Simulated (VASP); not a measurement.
# SrMoO4: structure and properties in VASP, part 2 of 8

How well does PBEsol reproduce what experiment finds for SrMoO4? The cell is relaxed first, and properties follow on it. The start is a cell from a database of measured crystal structures.

VASP 6.6.1; PBEsol; plane waves and PAW (Sr_sv, Mo_sv, O).

So far, gap on the k-mesh (eV): step 2 (relaxing cell and atoms (PBEsol)) 3.70.

## Step 3: Second relaxation

The basis stayed that of the start cell while the cell moved. A rerun from the cell reached resets it; the error of the finite cutoff stays.

File INCAR:

```
SYSTEM = SrMoO4
PREC = Accurate
ENCUT = 520
EDIFF = 1E-06
NELM = 100
ISMEAR = 0
SIGMA = 0.05
LREAL = .FALSE.
ALGO = Normal
GGA = PS
NBANDS = 60
LASPH = .TRUE.
LORBIT = 11
LWAVE = .FALSE.
LCHARG = .FALSE.
KPAR = 8
IBRION = 2
NSW = 60
ISIF = 3
EDIFFG = -0.01
```

File POSCAR:

```
SrMoO4
1.0
   -5.3904026658      0.0000000004      0.0000000000
    0.0000000004      5.3904026658      0.0000000000
    2.6952013327     -2.6952013331     -5.9554106062
Sr Mo O
2 2 8
Direct
    0.7500000000      0.2500000000      0.5000000000
    0.0000000000      0.0000000000      0.0000000000
    0.2500000000      0.7500000000      0.5000000000
    0.5000000000      0.5000000000      0.0000000000
    0.0951263156      0.6930795926      0.6645611224
    0.4430795926      0.8194348068      0.1645611224
    0.5694348068      0.9714815298      0.6645611224
    0.7214815298      0.3451263156      0.1645611224
    0.6548736844      0.5569204074      0.8354388776
    0.3069204074      0.4305651932      0.3354388776
    0.1805651932      0.2785184702      0.8354388776
    0.0285184702      0.9048736844      0.3354388776
```

File KPOINTS:

```
Automatic mesh
0
Gamma
6 6 6
0 0 0
```

PAW data sets: Sr_sv, Mo_sv and O (PBE family, release 64).

Command:

```
mpirun -np 8 vasp_std
```

Log:

```text
[banner, memory and clock lines left out]
running    8 mpi-ranks, on    1 nodes
 distrk:  each k-point on    1 cores,    8 groups
 distr:  one band on    1 cores,    1 groups

 POSCAR found type information on POSCAR SrMoO
 POSCAR found :  3 types and      12 ions
 [... a notice as in an earlier step ...]

 [... a notice as in an earlier step ...]

 LDA part: xc-table for (Slater+PW92), standard interpolation
 POSCAR, INCAR and KPOINTS ok, starting setup
 FFT: planning ... GRIDC
 FFT: planning ... GRID_SOFT
 FFT: planning ... GRID
 WAVECAR not read
 entering main loop
       N       E                     dE             d eps       ncg     rms          rms(c)
DAV:   1     0.834799199835E+03    0.83480E+03   -0.55509E+04  4344   0.158E+03
DAV:   2    -0.675152426577E+02   -0.90231E+03   -0.87437E+03  5308   0.409E+02
DAV:   3    -0.120425702689E+03   -0.52910E+02   -0.52590E+02  5988   0.996E+01
DAV:   4    -0.121767927585E+03   -0.13422E+01   -0.13401E+01  6360   0.136E+01
DAV:   5    -0.121798851438E+03   -0.30924E-01   -0.30916E-01  5852   0.185E+00    0.922E+01
DAV:   6    -0.102590733073E+03    0.19208E+02   -0.12257E+02  4928   0.545E+01    0.243E+01
DAV:   7    -0.101101985329E+03    0.14887E+01   -0.36048E+01  4816   0.307E+01    0.275E+01
DAV:   8    -0.100057420384E+03    0.10446E+01   -0.32689E+00  4956   0.117E+01    0.194E+00
DAV:   9    -0.100038417315E+03    0.19003E-01   -0.19115E-01  5184   0.214E+00    0.877E-01
DAV:  10    -0.100040225437E+03   -0.18081E-02   -0.43002E-02  6280   0.981E-01    0.326E-01
DAV:  11    -0.100040439473E+03   -0.21404E-03   -0.51315E-03  5100   0.343E-01    0.187E-01
DAV:  12    -0.100040631905E+03   -0.19243E-03   -0.58947E-04  5960   0.111E-01    0.406E-02
DAV:  13    -0.100040681295E+03   -0.49390E-04   -0.11429E-04  5200   0.588E-02    0.273E-02
DAV:  14    -0.100040682872E+03   -0.15765E-05   -0.14052E-05  5232   0.190E-02    0.129E-02
DAV:  15    -0.100040683865E+03   -0.99357E-06   -0.32966E-06  4008   0.899E-03
   1 F= -.10004068E+03 E0= -.10004068E+03  d E =-.100041E+03
 curvature:   0.00 expect dE= 0.000E+00 dE for cont linesearch  0.000E+00
 trial: gam= 0.00000 g(F)=  0.391E-04 g(S)=  0.358E-05 ort = 0.000E+00 (trialstep = 0.100E+01)
 search vector abs. value=  0.427E-04
 bond charge predicted
       N       E                     dE             d eps       ncg     rms          rms(c)
DAV:   1    -0.100040691678E+03   -0.88066E-05   -0.10969E-02  4560   0.481E-01    0.125E-01
DAV:   2    -0.100040699406E+03   -0.77279E-05   -0.20267E-04  5144   0.665E-02    0.583E-02
DAV:   3    -0.100040695019E+03    0.43872E-05   -0.12108E-05  4920   0.192E-02    0.707E-03
DAV:   4    -0.100040694677E+03    0.34230E-06   -0.14370E-06  3008   0.563E-03
   2 F= -.10004069E+03 E0= -.10004069E+03  d E =-.108115E-04
 trial-energy change:   -0.000011  1 .order   -0.000011   -0.000043    0.000021
 step:   0.6683(harm=  0.6683)  dis= 0.00030  next Energy=  -100.040698 (dE=-0.143E-04)
 bond charge predicted
       N       E                     dE             d eps       ncg     rms          rms(c)
DAV:   1    -0.100040697102E+03   -0.20832E-05   -0.12110E-03  4560   0.160E-01    0.417E-02
DAV:   2    -0.100040697820E+03   -0.71732E-06   -0.23228E-05  5100   0.225E-02    0.201E-02
DAV:   3    -0.100040697256E+03    0.56343E-06   -0.12604E-06  2628   0.685E-03
   3 F= -.10004070E+03 E0= -.10004070E+03  d E =-.133909E-04
 curvature:  -0.33 expect dE=-0.210E-04 dE for cont linesearch -0.318E-08
 trial: gam= 1.45484 g(F)=  0.331E-04 g(S)=  0.297E-04 ort = 0.638E-06 (trialstep = 0.257E+00)
 search vector abs. value=  0.155E-03
 reached required accuracy - stopping structural energy minimisation
```

It took 97 s on 8 MPI ranks of Intel Xeon Platinum 8259CL at 2.50GHz (Skylake/Cascade Lake), shared host; peak memory 4.4 GiB; 13 min of CPU time.

OUTCAR, selected parts (step 3):

```text
  LATTYP: Found a body centered tetragonal cell.
 ALAT       =     5.3904026658
 C/A-ratio  =     2.2096347807

 Found     36 irreducible k-points:

   ENCUT  =  520.0 eV  38.22 Ry    6.18 a.u.  10.02 10.02 13.15*2*pi/ulx,y,z

   NELECT =      96.0000    total number of electrons

 E-fermi :   1.7793

 k-point     1 :       0.0000    0.0000    0.0000
  band No.  band energies     occupation
    ...
     44       0.6811      2.00000
     45       0.8556      2.00000
     46       1.2689      2.00000
     47       1.5760      2.00000
     48       1.5760      2.00000
     49       5.2721      0.00000
     50       5.5937      0.00000
     51       5.9119      0.00000
     52       5.9432      0.00000
     53       7.2683      0.00000
    ...

 k-point     2 :       0.1667    0.0000    0.0000
  band No.  band energies     occupation
    ...
     44       0.7780      2.00000
     45       0.8574      2.00000
     46       1.2812      2.00000
     47       1.4953      2.00000
     48       1.5101      2.00000
     49       5.3525      0.00000
     50       5.6252      0.00000
     51       5.8698      0.00000
     52       5.9692      0.00000
     53       7.2650      0.00000
    ...

  Total       -0.0551468     -0.0551468     -0.0361209      0.0000000      0.0000000      0.0000000
  in kB       -0.5105418     -0.5105418     -0.3344025      0.0000001      0.0000000      0.0000000
  external PRESSURE =      -0.4518287 kB  Pullay stress =       0.0000000 kB

  energy-cutoff  :      520.00
  volume of cell :      173.06
      direct lattice vectors                 reciprocal lattice vectors
    -5.390475661  0.000000000  0.000000000    -0.185512386  0.000000000 -0.083950729
     0.000000000  5.390475661  0.000000000     0.000000000  0.185512386 -0.083950729
     2.695237830 -2.695237830 -5.955874446     0.000000000  0.000000000 -0.167901457

 POSITION                                       TOTAL-FORCE (eV/Angst)
 -----------------------------------------------------------------------------------
     -2.69524      0.00000     -2.97794         0.000000     -0.000000     -0.000000
      0.00000      0.00000     -0.00000         0.000000      0.000000     -0.000000
      0.00000      2.69524     -2.97794         0.000000     -0.000000     -0.000000
     -2.69524      2.69524     -0.00000         0.000000      0.000000     -0.000000
      1.27841      1.94458     -3.95816        -0.007489     -0.004256      0.003403
     -1.94458      3.97365     -0.98022         0.004256     -0.007489      0.003403
     -1.27841      3.44590     -3.95816         0.007489      0.004256      0.003403
     -3.44590      1.41682     -0.98022        -0.004256      0.007489      0.003403
     -1.27841      0.75066     -4.97565         0.007489      0.004256     -0.003403
     -0.75066      1.41682     -1.99772        -0.004256      0.007489     -0.003403
      1.27841     -0.75066     -4.97565        -0.007489     -0.004256     -0.003403
      0.75066      3.97365     -1.99772         0.004256     -0.007489     -0.003403
 -----------------------------------------------------------------------------------
    total drift:                               -0.000000     -0.000000      0.000000

  FREE ENERGIE OF THE ION-ELECTRON SYSTEM (eV)
  ---------------------------------------------------
  free  energy   TOTEN  =      -100.0406972563 eV

  energy  without entropy=     -100.0406972563  energy(sigma->0) =     -100.04069726

 total charge
# of ion       s       p       d       tot
------------------------------------------
    1        1.998   5.768   0.192   7.958
    2        1.998   5.768   0.192   7.958
    3        2.464   6.365   4.047  12.876
    4        2.464   6.365   4.047  12.876
    5        1.577   3.438   0.000   5.015
    6        1.577   3.438   0.000   5.015
    7        1.577   3.438   0.000   5.015
    8        1.577   3.438   0.000   5.015
    9        1.577   3.438   0.000   5.015
   10        1.577   3.438   0.000   5.015
   11        1.577   3.438   0.000   5.015
   12        1.577   3.438   0.000   5.015
--------------------------------------------------
tot         21.541  51.771   8.477  81.790

[... 5 parts as in an earlier step ...]

[... 7 further parts left out ...]
```

CONTCAR:

```
SrMoO4
   1.00000000000000
    -5.3904756606071311    0.0000000003251059    0.0000000000000000
     0.0000000003251059    5.3904756606071311    0.0000000000000000
     2.6952378301410125   -2.6952378304661186   -5.9558744460242323
  Sr              Mo              O
     2     2     8
Direct
     0.7500000000000000    0.2500000000000000    0.5000000000000000
     0.0000000000000000    0.0000000000000000    0.0000000000000000
     0.2500000000000000    0.7500000000000000    0.5000000000000000
     0.5000000000000000    0.5000000000000000    0.0000000000000000
     0.0951284501022952    0.6930333090479411    0.6645803170407506
     0.4430333090479412    0.8194518669384483    0.1645803170407506
     0.5694518669384483    0.9715470079928094    0.6645803170407506
     0.7215470079928094    0.3451284501022952    0.1645803170407506
     0.6548715498977048    0.5569666909520589    0.8354196829592494
     0.3069666909520588    0.4305481330615518    0.3354196829592495
     0.1805481330615517    0.2784529920071906    0.8354196829592494
     0.0284529920071906    0.9048715498977048    0.3354196829592495
```

Little changed from the start: no atom moved by 0.005 Å and no cell edge by 0.1 %.

Numbers from this step:

```
free energy (TOTEN)             : -100.0407 eV
Fermi energy                    : 1.779 eV
pressure                        : -0.04518 GPa
SCF cycles over all ionic steps : 22
gap on the k-mesh               : 3.696 eV
least direct gap on the k-mesh  : 3.696 eV
```

It ends with a largest force of 0.009 eV/Å and a pressure of -0.05 GPa. The volume moved by only 0.01 %, so the volume is settled.

[end of part 2 of 8]

[Lines on the potential files, build, host, timing and source positions are cut from VASP's logs without a mark.]

[Logs are printed without paths, hosts, clocks, repeated set-up lines and the standing remarks that a program may print on its own settings, such as how far it seeks lower states.]

[Hosts, paths, dates, database ids (printed as entryN), source tags and the programs' standing remarks are cut or masked in the printed files.]

[A measured line is paired with the nearest computed mode of its activity, which favours agreement.]

[In band tables of VASP the shares of atoms and orbitals are scaled to a sum of 1 inside the atoms' spheres.]
